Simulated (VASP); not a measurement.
# A VASP study of AlSiGeN (BLYP): structure first, properties next, part 2 of 4

What structure does AlSiGeN take at this level, and what are its properties? The cell is invented: it takes the structure of a Materials Project entry for AlSiCN (space group 156 there), with some of its atoms replaced by other elements, volume scaled by an estimate. It may not be a known or stable phase. The atoms of the start are displaced at random from the sites of a P3m1 cell.

VASP 6.6.1; BLYP; plane waves and PAW (Ge_d, Si, Al, N); invented cell.

Still holding for the runs below: The k-mesh is coarse for a metal.

So far. Step 2 (Rough relaxation of the start cell): It ends with a largest force of 0.020 eV/Å and a pressure of -0.02 GPa.

### 3. Relaxing cell and atoms (BLYP)

Properties are meant for the cell that this level of theory prefers, so cell and atoms are relaxed first (ISIF = 3) until forces and stress are small; EDIFFG sets the threshold.

Input file INCAR:

```
SYSTEM = AlSiGeN
PREC = Accurate
ENCUT = 520
EDIFF = 1E-06
NELM = 100
ISMEAR = -1
SIGMA = 0.05
LREAL = .FALSE.
ALGO = Normal
GGA = B5
ALDAX = 1
AGGAX = 1
AGGAC = 1
ALDAC = 0
NBANDS = 19
LORBIT = 11
LWAVE = .FALSE.
LCHARG = .FALSE.
KPAR = 2
IBRION = 2
NSW = 60
ISIF = 3
EDIFFG = -0.01
```

Input file POSCAR:

```
AlSiGeN
1.0
    3.5873995331     -0.0006874466     -0.0001632399
   -1.7942929613      3.1051194911      0.0009476002
   -0.0009993593      0.0010393273      5.9303746791
Ge Si Al N
1 1 1 1
Direct
    0.6664031676      0.3302422426      0.1217017703
    0.9996719931      0.9973236623      0.9444480943
    0.6664996458      0.3339417158      0.5477735362
    0.9995711935      0.9996513792      0.6350065991
```

Input file KPOINTS:

```
Automatic mesh
0
Gamma
7 7 4
0 0 0
```

PAW data sets: Ge_d, Si, Al and N (PBE family, release 64).

Launch:

```sh
$ mpirun -np 2 vasp_std
```

Log:

```text
[banner, memory and clock lines left out]
running    2 mpi-ranks, on    1 nodes
 distrk:  each k-point on    1 cores,    2 groups
 distr:  one band on    1 cores,    1 groups

 POSCAR found type information on POSCAR GeSiAlN
 POSCAR found :  4 types and       4 ions
 [... a notice as in an earlier step ...]

 LDA part: xc-table for (Slater(with rela. corr.)+VWN5), standard interpolation
 POSCAR, INCAR and KPOINTS ok, starting setup
 FFT: planning ... GRIDC
 FFT: planning ... GRID_SOFT
 FFT: planning ... GRID
 WAVECAR not read
 entering main loop
       N       E                     dE             d eps       ncg     rms          rms(c)
DAV:   1     0.185161547343E+03    0.18516E+03   -0.12554E+04  4356   0.248E+03
DAV:   2     0.521731096902E+01   -0.17994E+03   -0.17191E+03  4001   0.591E+02
DAV:   3    -0.218970811954E+02   -0.27114E+02   -0.26754E+02  4464   0.133E+02
DAV:   4    -0.229945518378E+02   -0.10975E+01   -0.10950E+01  4812   0.288E+01
DAV:   5    -0.230164114590E+02   -0.21860E-01   -0.21856E-01  4618   0.448E+00    0.948E+00
DAV:   6    -0.205750757174E+02    0.24413E+01   -0.13649E+01  4220   0.178E+01    0.437E+00
DAV:   7    -0.204622622895E+02    0.11281E+00   -0.12023E+00  4241   0.738E+00    0.250E+00
DAV:   8    -0.204409331686E+02    0.21329E-01   -0.38052E-01  4940   0.389E+00    0.693E-01
DAV:   9    -0.204340088686E+02    0.69243E-02   -0.72350E-02  4409   0.174E+00    0.256E-01
DAV:  10    -0.204349477633E+02   -0.93889E-03   -0.74634E-03  4580   0.570E-01    0.649E-02
DAV:  11    -0.204349956607E+02   -0.47897E-04   -0.29800E-04  4652   0.147E-01    0.388E-02
DAV:  12    -0.204350184510E+02   -0.22790E-04   -0.39499E-05  4417   0.512E-02    0.126E-02
DAV:  13    -0.204350212198E+02   -0.27688E-05   -0.48136E-06  4273   0.183E-02    0.317E-03
DAV:  14    -0.204350213870E+02   -0.16717E-06   -0.45766E-07  2805   0.472E-03
   1 F= -.20435021E+02 E0= -.20434041E+02  d E =-.204350E+02
 curvature:   0.00 expect dE= 0.000E+00 dE for cont linesearch  0.000E+00
 trial: gam= 0.00000 g(F)=  0.986E-03 g(S)=  0.131E-02 ort = 0.000E+00 (trialstep = 0.100E+01)
 search vector abs. value=  0.230E-02
 bond charge predicted
       N       E                     dE             d eps       ncg     rms          rms(c)
DAV:   1    -0.204428563374E+02   -0.78351E-02   -0.15591E-01  4978   0.553E+00    0.502E-01
DAV:   2    -0.204376267558E+02    0.52296E-02   -0.15360E-02  5039   0.163E+00    0.241E-01
DAV:   3    -0.204363090786E+02    0.13177E-02   -0.22787E-03  5361   0.654E-01    0.910E-02
DAV:   4    -0.204360590123E+02    0.25007E-03   -0.27975E-04  5192   0.135E-01    0.327E-02
DAV:   5    -0.204360391561E+02    0.19856E-04   -0.36378E-05  5203   0.685E-02    0.161E-02
DAV:   6    -0.204360372548E+02    0.19013E-05   -0.88388E-06  5006   0.357E-02    0.355E-03
DAV:   7    -0.204360369966E+02    0.25822E-06   -0.15185E-06  2115   0.153E-02
   2 F= -.20436037E+02 E0= -.20435057E+02  d E =-.101561E-02
[...]
3 F= -.20436051E+02 E0= -.20435071E+02  d E =-.102983E-02
[...]
4 F= -.20436261E+02 E0= -.20435285E+02  d E =-.209506E-03
[...]
5 F= -.20436265E+02 E0= -.20435288E+02  d E =-.213454E-03
 curvature:  -0.52 expect dE=-0.168E-04 dE for cont linesearch -0.150E-09
 trial: gam= 0.04844 g(F)=  0.189E-04 g(S)=  0.138E-04 ort = 0.415E-06 (trialstep = 0.955E+00)
 search vector abs. value=  0.341E-04
 bond charge predicted
       N       E                     dE             d eps       ncg     rms          rms(c)
DAV:   1    -0.204363334973E+02   -0.68779E-04   -0.32387E-03  5741   0.593E-01    0.475E-02
DAV:   2    -0.204362895521E+02    0.43945E-04   -0.12472E-04  4988   0.142E-01    0.220E-02
DAV:   3    -0.204362785572E+02    0.10995E-04   -0.18544E-05  5576   0.578E-02    0.785E-03
DAV:   4    -0.204362768821E+02    0.16751E-05   -0.18182E-06  2994   0.117E-02    0.284E-03
DAV:   5    -0.204362769038E+02   -0.21721E-07   -0.37767E-07  1914   0.792E-03
   6 F= -.20436277E+02 E0= -.20435303E+02  d E =-.122329E-04
 trial-energy change:   -0.000012  1 .order   -0.000013   -0.000031    0.000005
 step:   0.8303(harm=  0.8303)  dis= 0.00041  next Energy=   -20.436278 (dE=-0.136E-04)
 reached required accuracy - stopping structural energy minimisation
```

Run time: 5.4 min. Hardware: 2 MPI ranks of AMD EPYC 7R43, shared host; peak memory 0.51 GiB.

Parts of OUTCAR (step 3):

```text
  LATTYP: Found a triclinic cell.
 ALAT       =     3.5862592186
 B/A-ratio  =     0.9996685205
 C/A-ratio  =     1.6536380928
 COS(alpha) =     0.0002862597
 COS(beta)  =     0.0005002855
 COS(gamma) =     0.4995161172

The static configuration has the point symmetry C_1 .

 Found     99 irreducible k-points:

   k-points           NKPTS =     99   k-points in BZ     NKDIM =     99   number of bands    NBANDS=     19

   dimension x,y,z NGX =    28 NGY =   28 NGZ =   48
   dimension x,y,z NGXF=    56 NGYF=   56 NGZF=   96

   ENCUT  =  520.0 eV  38.22 Ry    6.18 a.u.   6.67  6.67 11.03*2*pi/ulx,y,z

   NELECT =      26.0000    total number of electrons

 E-fermi :   7.0320

 k-point     1 :       0.0000    0.0000    0.0000
  band No.  band energies     occupation
    ...
      8      -0.8991      2.00000
      9       2.9473      2.00000
     10       2.9530      2.00000
     11       4.8114      2.00000
     12       5.8078      2.00000
     13       7.4403      0.00057
     14       7.4440      0.00053
     15      10.5432      0.00000
     16      10.6959      0.00000
     17      10.7109      0.00000
    ...

 k-point     2 :       0.1429   -0.0000    0.0000
  band No.  band energies     occupation
    ...
     10       2.7936      2.00000
     11       4.7168      2.00000
     12       5.5635      2.00000
     13       6.7018      1.99729
     14       6.9180      1.81424
     15      10.0026      0.00000
     16      11.3716      0.00000
     17      11.6946      0.00000
     18      12.2591      0.00000
     19      13.1321      0.00000

  Total        0.0131155      0.0170964      0.0196416      0.0007364     -0.0007082      0.0005587
  in kB        0.3166184      0.4127203      0.4741630      0.0177784     -0.0170957      0.0134876
  external PRESSURE =       0.4011672 kB  Pullay stress =       0.0000000 kB

  energy-cutoff  :      520.00
  volume of cell :       66.37
      direct lattice vectors                 reciprocal lattice vectors
     3.597811213 -0.000436673 -0.000190565     0.277966260  0.160583985  0.000028834
    -1.799281666  3.114504682  0.000807567     0.000038970  0.321100866 -0.000040650
    -0.001047724  0.000749993  5.923299466     0.000008937 -0.000038612  0.168824832

 POSITION                                       TOTAL-FORCE (eV/Angst)
 -----------------------------------------------------------------------------------
      1.80267      1.02917      0.71701        -0.003488      0.005762      0.005590
      1.80077      3.10732      5.60131        -0.002612      0.004817     -0.004679
      1.79704      1.03872      3.24171         0.003430     -0.007413     -0.001912
      1.79741      3.11322      3.76257         0.002670     -0.003166      0.001000
 -----------------------------------------------------------------------------------
    total drift:                               -0.000072      0.000333      0.000867

  FREE ENERGIE OF THE ION-ELECTRON SYSTEM (eV)
  ---------------------------------------------------
  free  energy   TOTEN  =       -20.4362769038 eV

  energy  without entropy=      -20.4343296347  energy(sigma->0) =      -20.43530327

 total charge
# of ion       s       p       d       tot
------------------------------------------
    1        1.128   1.472  10.032  12.632
    2        0.744   0.940   0.000   1.684
    3        0.365   0.294   0.000   0.660
    4        1.239   2.457   0.000   3.695
--------------------------------------------------
tot          3.476   5.162  10.032  18.670

[... 2 parts as in an earlier step ...]

[... 7 further parts left out ...]
```

The steps of the relaxation:

```csv
step,energy less that of the first step (eV),largest force (eV/Å),pressure (GPa),volume (Å³)
1,0.0000,0.1230,0.40,66.05
2,-0.0010,0.0619,-0.15,66.45
3,-0.0010,0.0523,-0.09,66.41
4,-0.0012,0.0134,-0.02,66.40
5,-0.0012,0.0128,-0.04,66.40
6,-0.0013,0.0088,0.04,66.37
```

```csv
cell as run,before,after,change
a (Å),3.587,3.598,+0.3 %
b (Å),3.586,3.597,+0.3 %
c (Å),5.930,5.923,-0.1 %
γ (°),120.03,120.02,-0.0 %
volume (Å³/atom),16.51,16.59,+0.5 %
```

Final coordinates:

```
Ge Si Al N
1.0
     3.59781   -0.00044   -0.00019
    -1.79928    3.11450    0.00081
    -0.00105    0.00075    5.92330
Ge Si Al N
1 1 1 1
Direct
  0.66637 0.33051 0.12103
  0.99970 0.99760 0.94554
  0.66641 0.33347 0.54726
  0.99966 0.99958 0.63511
```

Numbers from this step:

```yaml
irreducible_k_points: 99
free_energy_toten: -20.44 eV
energy_at_zero_smearing: -20.44 eV
fermi_energy: 7.032 eV
pressure: 0.04012 GPa
scf_cycles_over_all_ionic_steps: 40
```

It ends with a largest force of 0.009 eV/Å and a pressure of 0.04 GPa.

### 4. Single point with fields (BLYP)

A single point on the relaxed cell gives a clean self-consistent state, with density, ELF and potential written out.

INCAR: that of step 3 with these lines changed.

```diff
@@ -17,7 +17,5 @@
 LWAVE = .FALSE.
-LCHARG = .FALSE.
-KPAR = 2
-IBRION = 2
-NSW = 60
-ISIF = 3
-EDIFFG = -0.01
+LCHARG = .TRUE.
+ISIF = 2
+LELF = .TRUE.
+LVHAR = .TRUE.
```

Input file POSCAR:

```
AlSiGeN
1.0
    3.5978112134     -0.0004366730     -0.0001905650
   -1.7992816656      3.1145046823      0.0008075674
   -0.0010477238      0.0007499925      5.9232994656
Ge Si Al N
1 1 1 1
Direct
    0.6663713559      0.3305081844      0.1210252945
    0.9997011946      0.9976041118      0.9455360730
    0.6664112613      0.3334706378      0.5472575936
    0.9996621882      0.9995760659      0.6351110388
```

KPOINTS is that of step 3.

Launch:

```sh
$ mpirun -np 2 vasp_std
```

Log:

```text
[banner, memory and clock lines left out]
running    2 mpi-ranks, on    1 nodes
 distrk:  each k-point on    2 cores,    1 groups
 distr:  one band on    1 cores,    2 groups

 POSCAR found type information on POSCAR GeSiAlN
 POSCAR found :  4 types and       4 ions
 [... a notice as in an earlier step ...]

 LDA part: xc-table for (Slater(with rela. corr.)+VWN5), standard interpolation
|                                                                             |
|           W    W    AA    RRRRR   N    N  II  N    N   GGGG   !!!           |
|           W    W   A  A   R    R  NN   N  II  NN   N  G    G  !!!           |
|           W    W  A    A  R    R  N N  N  II  N N  N  G       !!!           |
|           W WW W  AAAAAA  RRRRR   N  N N  II  N  N N  G  GGG   !            |
|           WW  WW  A    A  R   R   N   NN  II  N   NN  G    G                |
|           W    W  A    A  R    R  N    N  II  N    N   GGGG   !!!           |
|                                                                             |
|     The number of bands has been changed from the values supplied in        |
|     The orbitals not found in the WAVECAR file will be initialized with     |
|     random numbers, which is usually adequate. For correlated               |
|     calculations, however, you should redo the groundstate calculation.     |
|     I found NBANDS = 19. Now, NBANDS = 20.                                  |
|                                                                             |

 POSCAR, INCAR and KPOINTS ok, starting setup
 FFT: planning ... GRIDC
 FFT: planning ... GRID_SOFT
 FFT: planning ... GRID
 WAVECAR not read
 entering main loop
       N       E                     dE             d eps       ncg     rms          rms(c)
DAV:   1     0.186128678426E+03    0.18613E+03   -0.12314E+04  4752   0.234E+03
DAV:   2     0.573450461762E+01   -0.18039E+03   -0.17164E+03  4268   0.606E+02
DAV:   3    -0.218375690887E+02   -0.27572E+02   -0.27240E+02  4648   0.128E+02
DAV:   4    -0.229804515416E+02   -0.11429E+01   -0.11409E+01  4912   0.285E+01
DAV:   5    -0.230064432633E+02   -0.25992E-01   -0.25990E-01  4944   0.474E+00    0.947E+00
DAV:   6    -0.205794567385E+02    0.24270E+01   -0.12882E+01  4532   0.170E+01    0.437E+00
DAV:   7    -0.204634886108E+02    0.11597E+00   -0.11716E+00  4552   0.710E+00    0.250E+00
DAV:   8    -0.204408792328E+02    0.22609E-01   -0.33743E-01  5160   0.361E+00    0.673E-01
DAV:   9    -0.204353539130E+02    0.55253E-02   -0.58472E-02  4624   0.158E+00    0.252E-01
DAV:  10    -0.204362749668E+02   -0.92105E-03   -0.63101E-03  4808   0.508E-01    0.635E-02
DAV:  11    -0.204363209280E+02   -0.45961E-04   -0.27292E-04  4928   0.132E-01    0.374E-02
DAV:  12    -0.204363434798E+02   -0.22552E-04   -0.37736E-05  4688   0.481E-02    0.113E-02
DAV:  13    -0.204363458566E+02   -0.23768E-05   -0.43289E-06  4676   0.153E-02    0.309E-03
DAV:  14    -0.204363460711E+02   -0.21446E-06   -0.42827E-07  3296   0.467E-03
   1 F= -.20436346E+02 E0= -.20435372E+02  d E =-.194726E-02
```

The job ended after 2.5 min (2 MPI ranks; peak memory 0.37 GiB; 4.3 min of CPU time).

OUTCAR, selected parts (step 4):

```text
  LATTYP: Found a triclinic cell.
 ALAT       =     3.5968812297
 B/A-ratio  =     0.9997902746
 C/A-ratio  =     1.6467876551
 COS(alpha) =     0.0001927547
 COS(beta)  =     0.0004226378
 COS(gamma) =     0.4996364880

The static configuration has the point symmetry C_1 .

 Found     99 irreducible k-points:

   k-points           NKPTS =     99   k-points in BZ     NKDIM =     99   number of bands    NBANDS=     20

   ENCUT  =  520.0 eV  38.22 Ry    6.18 a.u.   6.69  6.69 11.01*2*pi/ulx,y,z

   NELECT =      26.0000    total number of electrons

 E-fermi :   7.0319

 k-point     1 :       0.0000    0.0000    0.0000
  band No.  band energies     occupation
    ...
      8      -0.8991      2.00000
      9       2.9474      2.00000
     10       2.9531      2.00000
     11       4.8114      2.00000
     12       5.8078      2.00000
     13       7.4403      0.00057
     14       7.4440      0.00053
     15      10.5431      0.00000
     16      10.6959      0.00000
     17      10.7109      0.00000
    ...

 k-point     2 :       0.1429   -0.0000    0.0000
  band No.  band energies     occupation
    ...
     10       2.7937      2.00000
     11       4.7169      2.00000
     12       5.5635      2.00000
     13       6.7019      1.99729
     14       6.9180      1.81424
     15      10.0026      0.00000
     16      11.3716      0.00000
     17      11.6945      0.00000
     18      12.2590      0.00000
     19      13.1320      0.00000
    ...

  Total        0.0092626      0.0133520      0.0149793      0.0007611     -0.0007341      0.0005780
  in kB        0.2236049      0.3223259      0.3616111      0.0183734     -0.0177213      0.0139535
  external PRESSURE =       0.3025140 kB  Pullay stress =       0.0000000 kB

  energy-cutoff  :      520.00
  volume of cell :       66.37
      direct lattice vectors                 reciprocal lattice vectors
     3.597811213 -0.000436673 -0.000190565     0.277966260  0.160583985  0.000028834
    -1.799281666  3.114504682  0.000807567     0.000038970  0.321100866 -0.000040650
    -0.001047724  0.000749992  5.923299466     0.000008937 -0.000038612  0.168824832

 POSITION                                       TOTAL-FORCE (eV/Angst)
 -----------------------------------------------------------------------------------
      1.80267      1.02917      0.71701        -0.003519      0.005802      0.005627
      1.80077      3.10732      5.60131        -0.002614      0.004811     -0.004527
      1.79704      1.03872      3.24171         0.003427     -0.007422     -0.001903
      1.79741      3.11322      3.76257         0.002705     -0.003191      0.000803
 -----------------------------------------------------------------------------------
    total drift:                               -0.000078      0.000378      0.000689

  FREE ENERGIE OF THE ION-ELECTRON SYSTEM (eV)
  ---------------------------------------------------
  free  energy   TOTEN  =       -20.4363460711 eV

  energy  without entropy=      -20.4343988141  energy(sigma->0) =      -20.43537244

[... 3 parts as in an earlier step ...]

[... 7 further parts left out ...]
```

This step gave:

| Property | Result |
| --- | --- |
| SCF cycles | 14 |
| bands | 20 |
| pressure | 0.03025 GPa |

Valence electrons inside each PAW sphere by angular momentum. Sphere charges, by row:

```csv
atom,s (e),p (e),d (e),tot (e)
Ge1,1.128,1.472,10.03,12.63
Si2,0.744,0.94,0,1.684
Al3,0.365,0.294,0,0.66
N4,1.239,2.457,0,3.695
```

Electrostatic potential energy in the ac plane at fractional y = 0.331, with atoms of Ge and Al within 0.2 Å of it. With pseudopotentials it is smooth inside the atoms' cores, unlike the true potential.

Ten even steps from '_' (-63 eV) to '@' (2 eV), each cell a mean:
```
@@%%%%%%@@@@@@@@%%####%%@@@@
@@%%%%%%@@@@@@@@@@@@@@@@@@@@
@@@@%%%%@@@@@@@@@@@@@@@@@@@@
@@@@@@@@@@@@@@@@@@@@@@@@@@@@
@@@@@@@@@@@@@@@@@@@@@@@@@@@@
@@@@@@@@@@@@@@@@%%%%%%@@@@@@
@@@@@@@@@@@@@@%%######%%%%@@
@@@@@@@@@@@@%%##++--==**%%%%
@@@@@@@@@@@@%%==..____--**%%
@@@@@@@@@@%%##::______..++%%
@@@@@@@@@@%%##::______..++%%
@@@@@@@@@@%%##==..____--**%%
@@@@@@@@@@@@%%##++--==**%%%%
@@@@@@@@@@@@@@%%%%##%%%%@@@@
@@@@@@@@@@@@@@@@@@%%@@@@@@@@
@@@@@@@@@@@@@@@@@@@@@@@@@@@@
@@@@@@@@@@@@@@%%##****%%@@@@
@@@@@@@@@@@@%%++==----++##@@
@@@@@@@@@@@@##==::....--++%%
@@@@@@@@@@%%**--..____::==##
@@@@@@@@@@%%**--..____::++##
@@@@@@@@@@@@##==::..::--**%%
@@@@@@@@@@@@%%**++====**##@@
```
Columns run along a (3.6 Å; values clipped at the 3rd and 97th percentile), rows up along c (5.9 Å). Atoms in or near the plane, at fractional coordinates: Ge at (0.67, 0.12), Al at (0.67, 0.55).

Valence density in the ac plane at fractional y = 0.331, with atoms of Ge and Al within 0.2 Å of it. It is the smooth field of the valence electrons, not physical close to the nuclei.

Values in e/Å³, 23 rows by 14 columns, each cell a mean:
```
 0  0  0  0  0  0  0  0  0  0  0  0  0  0
 0  0  0  0  0  0  0  0  0  0  0  0  0  0
 0  0  0  0  0  0  0  0  0  0  0  0  0  0
 0  0  0  0  0  0  0  0  0  0  0  0  0  0
 0  0  0  0  0  0  0  0  0  0  0  0  0  0
 0  0  0  0  0  0  0  0  0  0  0  0  0  0
 0  0  0  0  0  0  0  0  0  0  0  0  0  0
 0  0  0  0  0  0  0  0  0  0  0  0  0  0
 0  0  0  0  0  0  0  0  0  0  0  0  0  0
 0  0  0  0  0  0  0  0  0  0  0  0  0  0
 0  0  0  0  0  0  0  0  0  0  0  0  0  0
 0  0  0  0  0  0  0  0  0  0  0  0  0  0
 0  0  0  0  0  0  0  0  0  0  0  0  0  0
 0  0  0  0  0  0  0  0  0  0  0  0  0  0
 0  0  0  0  0  0  0  0  0  0  0  0  0  0
 0  0  0  0  0  0  0  0  0  0  0  0  0  0
 0  0  0  0  0  0  0  0  1  1  1  1  0  0
 0  0  0  0  0  0  0  1  3  4  4  2  1  0
 0  0  0  0  0  0  1  3  7 11  9  5  1  0
 0  0  0  0  0  0  1  5 12 17 15  7  2  1
 0  0  0  0  0  0  1  4 11 15 13  7  2  1
 0  0  0  0  0  0  1  2  6  8  7  3  1  1
 0  0  0  0  0  0  0  1  2  3  2  1  1  0
```
Columns run along a (3.6 Å), rows up along c (5.9 Å). Atoms in or near the plane, at fractional coordinates: Ge at (0.67, 0.12), Al at (0.67, 0.55).

ELF in the ac plane at fractional y = 0.331, with atoms of Ge and Al within 0.2 Å of it. It is the smooth field of the valence electrons, not physical close to the nuclei.

Ten even steps from '0' (0.01) to '9' (0.95), each cell a mean:
```
77667775444467
65556665433456
43334443322334
22222221111112
12222111111111
23332211111112
44444332222233
56665553111345
66666663100256
66666652000146
55555441000134
33333332232223
11111235788643
10001358999974
20001479999985
30002578888886
31002566666666
42113455544555
42123454222344
54335553121245
65456653111245
76667764212356
87677765433457
```
Columns run along a (3.6 Å), rows up along c (5.9 Å). Atoms in or near the plane, at fractional coordinates: Ge at (0.67, 0.12), Al at (0.67, 0.55).

In this run the pressure is 0.03 GPa, small enough to go on.

[end of part 2 of 4]

[Lines on the potential files, build, host, timing and source positions are cut from VASP's logs without a mark.]

[Logs are printed without paths, hosts, clocks, repeated set-up lines and the standing remarks that a program may print on its own settings, such as how far it seeks lower states.]

[Hosts, paths, dates, database ids (printed as entryN), source tags and the programs' standing remarks are cut or masked in the printed files.]

[A measured line is paired with the nearest computed mode of its activity, which favours agreement.]

[In band tables of VASP the shares of atoms and orbitals are scaled to a sum of 1 inside the atoms' spheres.]
